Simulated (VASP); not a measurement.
Computed with PBEsol GGA, VASP's PBE PAW potentials (set 64) (plane waves; VASP 6.6.1).

The input files of a VASP run:

POSCAR:
```
MoSe2 bilayer
1
    3.2715233991     0.0000000000     0.0000000000
   -1.6357616995     2.8332227871     0.0000000000
    0.0000000000     0.0000000000    26.1889048686
Mo Se
2 4
Direct
  0.6666670000   0.3333330000   0.3747140000
  0.3333330000   0.6666670000   0.6252860000
  0.3333330000   0.6666670000   0.4393620000
  0.3333330000   0.6666670000   0.3100660000
  0.6666670000   0.3333330000   0.6899340000
  0.6666670000   0.3333330000   0.5606380000
```

File KPOINTS:
```
Automatic mesh
0
Gamma
12 12 1
0 0 0
```

### INCAR
```
EDIFFG  =  -0.03   # ionic stop
NELM  =  100   # most electronic steps
SIGMA  =  0.05   # width (eV)
EDIFF  =  1E-5   # SCF stop (eV)
LWAVE  =  .TRUE.
LMAXMIX  =  4
PREC  =  Normal
LASPH  =  .TRUE.
ISIF  =  4
LREAL  =  .FALSE.
ENCUT  =  400   # plane-wave cut-off (eV)
IBRION  =  2
NELMIN  =  4
GGA  =  PS   # PBEsol
ISMEAR  =  0   # Gaussian
LCHARG  =  .FALSE.
NSW  =  50
SYSTEM  =  MoSe2 bilayer
ALGO  =  Normal   # blocked Davidson
```

POTCAR, in this order: Mo_sv Se (PBE.64 set). Program: vasp_std.

The run wrote:

File OUTCAR:
```
 ion  position               nearest neighbor table
   1  0.667  0.333  0.375-   4 2.54   3 2.54   4 2.54   3 2.54   4 2.54   3 2.54
   2  0.333  0.667  0.625-   5 2.54   6 2.54   5 2.54   6 2.54   5 2.54   6 2.54
   3  0.333  0.667  0.439-   1 2.54   1 2.54   1 2.54
   4  0.333  0.667  0.310-   1 2.54   1 2.54   1 2.54
   5  0.667  0.333  0.690-   2 2.54   2 2.54   2 2.54
   6  0.667  0.333  0.561-   2 2.54   2 2.54   2 2.54
  LATTYP: Found a hexagonal cell.
 ALAT       =     3.2715233991
 C/A-ratio  =     8.0051100585
 Subroutine PRICEL returns:
 Original cell was already a primitive cell.
 Subroutine GETGRP returns: Found 12 space group operations
The static configuration has the point symmetry D_3d.
The dynamic configuration has the point symmetry D_3d.
 Subroutine INISYM returns: Found 12 space group operations
 Subroutine IBZKPT returns following result:
 Found     19 irreducible k-points:

 Following reciprocal coordinates:
            Coordinates               Weight
  0.000000  0.000000  0.000000      1.000000
  0.083333 -0.000000  0.000000      6.000000
  0.166667 -0.000000  0.000000      6.000000
  0.250000 -0.000000  0.000000      6.000000
  0.333333 -0.000000  0.000000      6.000000
  0.416667 -0.000000  0.000000      6.000000
  0.500000 -0.000000  0.000000      3.000000
  0.083333  0.083333  0.000000      6.000000
  0.166667  0.083333  0.000000     12.000000
  0.250000  0.083333  0.000000     12.000000
  0.333333  0.083333  0.000000     12.000000
  0.416667  0.083333  0.000000     12.000000
  0.166667  0.166667  0.000000      6.000000
  0.250000  0.166667  0.000000     12.000000
  0.333333  0.166667  0.000000     12.000000
  0.416667  0.166667  0.000000      6.000000
  0.250000  0.250000  0.000000      6.000000
  0.333333  0.250000  0.000000     12.000000
  0.333333  0.333333  0.000000      2.000000
...
```

OSZICAR:
```
       N       E                     dE             d eps       ncg     rms          rms(c)
DAV:   1     0.370076422926E+03    0.37008E+03   -0.24728E+04  1530   0.116E+03
DAV:   2    -0.193356355419E+02   -0.38941E+03   -0.38122E+03  1557   0.298E+02
DAV:   3    -0.445456363822E+02   -0.25210E+02   -0.25011E+02  1418   0.691E+01
DAV:   4    -0.453812564805E+02   -0.83562E+00   -0.83264E+00  1613   0.116E+01
DAV:   5    -0.453981208379E+02   -0.16864E-01   -0.16858E-01  1449   0.163E+00    0.262E+01
DAV:   6    -0.440207628913E+02    0.13774E+01   -0.17022E+01  1338   0.210E+01    0.742E+00
DAV:   7    -0.436979973206E+02    0.32277E+00   -0.12329E+01  1333   0.156E+01    0.717E+00
DAV:   8    -0.432004723363E+02    0.49752E+00   -0.22112E+00  1531   0.742E+00    0.174E+00
DAV:   9    -0.432049705369E+02   -0.44982E-02   -0.22995E-01  1564   0.216E+00    0.115E+00
DAV:  10    -0.431954492817E+02    0.95213E-02   -0.49647E-02  1543   0.122E+00    0.192E-01
DAV:  11    -0.431951634689E+02    0.28581E-03   -0.19582E-03  1442   0.236E-01    0.608E-02
DAV:  12    -0.431950462421E+02    0.11723E-03   -0.31304E-04  1384   0.849E-02    0.348E-02
DAV:  13    -0.431950286317E+02    0.17610E-04   -0.47732E-04  1434   0.942E-02    0.279E-02
DAV:  14    -0.431951708272E+02   -0.14220E-03   -0.86215E-05  1316   0.399E-02    0.984E-03
DAV:  15    -0.431952880284E+02   -0.11720E-03   -0.30182E-05  1194   0.232E-02    0.824E-03
DAV:  16    -0.431953666144E+02   -0.78586E-04   -0.65049E-06   988   0.126E-02    0.403E-03
DAV:  17    -0.431954085498E+02   -0.41935E-04   -0.72525E-06  1006   0.929E-03    0.222E-03
DAV:  18    -0.431954231250E+02   -0.14575E-04   -0.17911E-06   879   0.482E-03    0.181E-03
DAV:  19    -0.431954433761E+02   -0.20251E-04   -0.99019E-07   841   0.297E-03    0.789E-04
DAV:  20    -0.431954538707E+02   -0.10495E-04   -0.27766E-07   778   0.160E-03    0.438E-04
DAV:  21    -0.431954692606E+02   -0.15390E-04   -0.11347E-06   801   0.218E-03    0.398E-04
DAV:  22    -0.431954701902E+02   -0.92954E-06   -0.12559E-07   708   0.876E-04
   1 F= -.43195470E+02 E0= -.43195470E+02  d E =-.431955E+02
       N       E                     dE             d eps       ncg     rms          rms(c)
DAV:   1    -0.432772815516E+02   -0.81812E-01   -0.35673E+00  1178   0.125E+01    0.166E+00
DAV:   2    -0.432313553870E+02    0.45926E-01   -0.29517E-01  1358   0.260E+00    0.828E-01
DAV:   3    -0.432206912777E+02    0.10664E-01   -0.98772E-02  1484   0.166E+00    0.702E-01
DAV:   4    -0.432147343263E+02    0.59570E-02   -0.17764E-02  1514   0.645E-01    0.356E-01
DAV:   5    -0.432142215635E+02    0.51276E-03   -0.34672E-03  1576   0.265E-01    0.104E-01
DAV:   6    -0.432142545523E+02   -0.32989E-04   -0.25939E-04  1545   0.867E-02    0.482E-02
DAV:   7    -0.432143377265E+02   -0.83174E-04   -0.88625E-05  1201   0.353E-02    0.247E-02
DAV:   8    -0.432144688441E+02   -0.13112E-03   -0.58363E-05  1222   0.322E-02    0.699E-03
DAV:   9    -0.432145782022E+02   -0.10936E-03   -0.23808E-05  1074   0.155E-02    0.739E-03
DAV:  10    -0.432146760734E+02   -0.97871E-04   -0.25004E-05  1097   0.152E-02    0.422E-03
DAV:  11    -0.432147043898E+02   -0.28316E-04   -0.50703E-06   948   0.697E-03    0.306E-03
DAV:  12    -0.432147205454E+02   -0.16156E-04   -0.41743E-06   912   0.531E-03    0.117E-03
DAV:  13    -0.432147242988E+02   -0.37534E-05   -0.15996E-06   814   0.394E-03
   2 F= -.43214724E+02 E0= -.43214724E+02  d E =-.192541E-01
       N       E                     dE             d eps       ncg     rms          rms(c)
DAV:   1    -0.432217378451E+02   -0.70173E-02   -0.23462E-01  1178   0.320E+00    0.427E-01
DAV:   2    -0.432185657332E+02    0.31721E-02   -0.21788E-02  1374   0.699E-01    0.224E-01
DAV:   3    -0.432177938702E+02    0.77186E-03   -0.72547E-03  1478   0.441E-01    0.184E-01
DAV:   4    -0.432173758217E+02    0.41805E-03   -0.12627E-03  1458   0.174E-01    0.973E-02
DAV:   5    -0.432173262371E+02    0.49585E-04   -0.34349E-04  1577   0.803E-02    0.249E-02
DAV:   6    -0.432173211682E+02    0.50689E-05   -0.14580E-05   979   0.212E-02
   3 F= -.43217321E+02 E0= -.43217321E+02  d E =-.218510E-01
       N       E                     dE             d eps       ncg     rms          rms(c)
DAV:   1    -0.432173273816E+02   -0.11444E-05   -0.79753E-04  1220   0.185E-01    0.220E-02
DAV:   2    -0.432173165235E+02    0.10858E-04   -0.58763E-05  1243   0.362E-02    0.117E-02
DAV:   3    -0.432173160671E+02    0.45637E-06   -0.17265E-05   867   0.245E-02    0.964E-03
DAV:   4    -0.432173174678E+02   -0.14007E-05   -0.35930E-06   673   0.116E-02
   4 F= -.43217317E+02 E0= -.43217317E+02  d E =-.218473E-01
       N       E                     dE             d eps       ncg     rms          rms(c)
DAV:   1    -0.432215732415E+02   -0.42572E-02   -0.19481E-01  1178   0.272E+00    0.364E-01
DAV:   2    -0.432195756143E+02    0.19976E-02   -0.13763E-02  1245   0.631E-01    0.187E-01
DAV:   3    -0.432190857226E+02    0.48989E-03   -0.15620E-03  1567   0.229E-01    0.689E-02
DAV:   4    -0.432189263446E+02    0.15938E-03   -0.63581E-04  1365   0.121E-01    0.378E-02
DAV:   5    -0.432189069461E+02    0.19399E-04   -0.88037E-05  1326   0.449E-02    0.879E-03
DAV:   6    -0.432189055457E+02    0.14003E-05   -0.11914E-05   884   0.175E-02
   5 F= -.43218906E+02 E0= -.43218906E+02  d E =-.158808E-02
       N       E                     dE             d eps       ncg     rms          rms(c)
DAV:   1    -0.432326577368E+02   -0.13751E-01   -0.91121E-01  1178   0.588E+00    0.793E-01
DAV:   2    -0.432233702509E+02    0.92875E-02   -0.64980E-02  1245   0.137E+00    0.408E-01
DAV:   3    -0.432210801582E+02    0.22901E-02   -0.72804E-03  1552   0.497E-01    0.150E-01
DAV:   4    -0.432203375917E+02    0.74257E-03   -0.29459E-03  1350   0.260E-01    0.832E-02
DAV:   5    -0.432202374342E+02    0.10016E-03   -0.40846E-04  1343   0.962E-02    0.186E-02
DAV:   6    -0.432202210719E+02    0.16362E-04   -0.60147E-05  1222   0.371E-02    0.103E-02
DAV:   7    -0.432202243646E+02   -0.32927E-05   -0.71115E-06   814   0.138E-02
   6 F= -.43220224E+02 E0= -.43220224E+02  d E =-.290690E-02
       N       E                     dE             d eps       ncg     rms          rms(c)
DAV:   1    -0.432226163584E+02   -0.23953E-02   -0.67142E-01  1178   0.601E+00    0.439E-01
DAV:   2    -0.432209853471E+02    0.16310E-02   -0.31911E-02  1426   0.108E+00    0.224E-01
DAV:   3    -0.432202390632E+02    0.74628E-03   -0.27006E-03  1535   0.305E-01    0.885E-02
DAV:   4    -0.432200060982E+02    0.23297E-03   -0.10549E-03  1412   0.158E-01    0.454E-02
DAV:   5    -0.432199816932E+02    0.24405E-04   -0.13651E-04  1298   0.580E-02    0.173E-02
DAV:   6    -0.432199791926E+02    0.25006E-05   -0.19830E-05  1022   0.279E-02
   7 F= -.43219979E+02 E0= -.43219979E+02  d E =0.245172E-03
       N       E                     dE             d eps       ncg     rms          rms(c)
DAV:   1    -0.432214308164E+02   -0.14491E-02   -0.22474E-01  1178   0.347E+00    0.253E-01
DAV:   2    -0.432209166567E+02    0.51416E-03   -0.10668E-02  1419   0.627E-01    0.128E-01
DAV:   3    -0.432206946681E+02    0.22199E-03   -0.91256E-04  1543   0.176E-01    0.507E-02
DAV:   4    -0.432206370820E+02    0.57586E-04   -0.35313E-04  1420   0.915E-02    0.249E-02
DAV:   5    -0.432206372759E+02   -0.19391E-06   -0.42713E-05  1204   0.325E-02
   8 F= -.43220637E+02 E0= -.43220637E+02  d E =-.412911E-03
```

File OUTCAR:
```
------------------------ aborting loop because EDIFF is reached ----------------------------------------
  FORCE on cell =-STRESS in cart. coord.  units (eV):
  Direction    XX          YY          ZZ          XY          YZ          ZX
  --------------------------------------------------------------------------------------
  Total       -0.2237279     -0.2237279     -0.2771567     -0.0000000      0.0000000      0.0000000
  in kB       -1.4766671     -1.4766675     -1.8293122     -0.0000000      0.0000000      0.0000000
  external PRESSURE =      -1.5942156 kB  Pullay stress =       0.0000000 kB
  volume of cell :      242.74
      direct lattice vectors                 reciprocal lattice vectors
     3.270773106 -0.000000000 -0.000000000     0.305738114  0.176517958  0.000000000
    -1.635386553  2.832572984  0.000000000     0.000000000  0.353035917  0.000000000
    -0.000000000  0.000000000 26.200921640     0.000000000  0.000000000  0.038166596
  FREE ENERGIE OF THE ION-ELECTRON SYSTEM (eV)
  ---------------------------------------------------
  free  energy   TOTEN  =       -43.2206372759 eV

  energy  without entropy=      -43.2206372759  energy(sigma->0) =      -43.22063728

 reached required accuracy - stopping structural energy minimisation
```
(Selected blocks of OUTCAR.)

### CONTCAR
```
MoSe2 bilayer
   1.00000000000000
     3.2707731059060285   -0.0000000000020948   -0.0000000000000000
    -1.6353865529048395    2.8325729839677667    0.0000000000000000
    -0.0000000000000000    0.0000000000000000   26.2009216395962525
  Mo              Se
     2     4
Direct
     0.6666669999999968    0.3333330000000032    0.3746555574949600
     0.3333330000000032    0.6666669999999968    0.6253444425050400
     0.3333330000000032    0.6666669999999968    0.4382797269407938
     0.3333330000000032    0.6666669999999968    0.3111230445763689
     0.6666669999999968    0.3333330000000032    0.6888769554236310
     0.6666669999999968    0.3333330000000032    0.5617202730592060
```

The cell is a sheet with vacuum, built from MoSe2 (2H layered).
